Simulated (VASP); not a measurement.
These are LDA (Ceperley-Alder, Perdew-Zunger), VASP's LDA PAW potentials (set 64) (plane waves; VASP 6.6.1) values and carry that method's errors.

A VASP calculation is set up with these files.

### INCAR
```
ALGO=Normal
EDIFF=1E-6
EDIFFG=-0.01
ENCUT=300
IBRION=2
ISIF=3
ISMEAR=0
ISPIN=2
LASPH=.TRUE.
LCHARG=.FALSE.
LMAXMIX=4
LORBIT=11
LREAL=.FALSE.
LWAVE=.FALSE.
NELM=100
NSW=50
PREC=Accurate
SIGMA=0.2
SYSTEM=CrRh3
```

File KPOINTS:
```
Automatic
0
G
 9 9 9
```

POSCAR:
```
CrRh3
1
    3.7905500000     0.0000000000     0.0000000000
    0.0000000000     3.7905500000     0.0000000000
    0.0000000000     0.0000000000     3.7905500000
Cr Rh
1 3
Direct
  0.0000000000   0.0000000000   0.0000000000
  0.0000000000   0.5000000000   0.5000000000
  0.5000000000   0.0000000000   0.5000000000
  0.5000000000   0.5000000000   0.0000000000
```

POTCAR, in this order: Cr_pv Rh_pv (LDA.64 set). Program: vasp_std. The INCAR's line for the spin-polarised start is left out here.

At this cut-off the stress carries a Pulay error, which pulls relaxed volumes low. Energy and stress use the plane-wave basis of the starting cell. The run has a spin-polarised start. Other spin orders were not tried in this run.

**Question.** Estimate the energy per atom (σ→0), cell moment, volume per atom, band gap (on the k-mesh).

**Answer.** 
```json
{
 "energy per atom (σ→0)": "-9.260 eV/atom",
 "cell_moment": "0.00 μB",
 "band gap (on the k-mesh)": "none (metal, semimetal or under 0.01 eV)",
 "volume_per_atom": "12.68 Å³/atom"
}
```

OSZICAR:
```
...
DAV:   2    -0.370961294113E+02   -0.18003E-02   -0.30303E-02  5524   0.954E-01    0.872E-01
DAV:   3    -0.370926005965E+02    0.35288E-02   -0.31572E-02  5472   0.915E-01    0.313E-01
DAV:   4    -0.370920407761E+02    0.55982E-03   -0.25238E-03  5432   0.264E-01    0.376E-02
DAV:   5    -0.370920390816E+02    0.16945E-05   -0.29364E-05  5116   0.300E-02    0.156E-02
DAV:   6    -0.370920413741E+02   -0.22924E-05   -0.64253E-06  4069   0.112E-02    0.168E-02
DAV:   7    -0.370920381852E+02    0.31888E-05   -0.10677E-05  3747   0.155E-02    0.691E-03
DAV:   8    -0.370920376170E+02    0.56821E-06   -0.27172E-06  3050   0.822E-03
   5 F= -.37092038E+02 E0= -.37038774E+02  d E =-.232778E+00  mag=    -0.0001
```

The structure comes from a computed database's CrRh3 entry (Pm-3m); how it stands against other phases isn't given here. This run relaxes it. Symmetry was kept, so distortions that lower it aren't found. The run is one of a series of settings (EDIFFG = -0.01, IBRION = 2, ISIF = 3, NSW = 50 against the base run), some of them coarse on purpose.
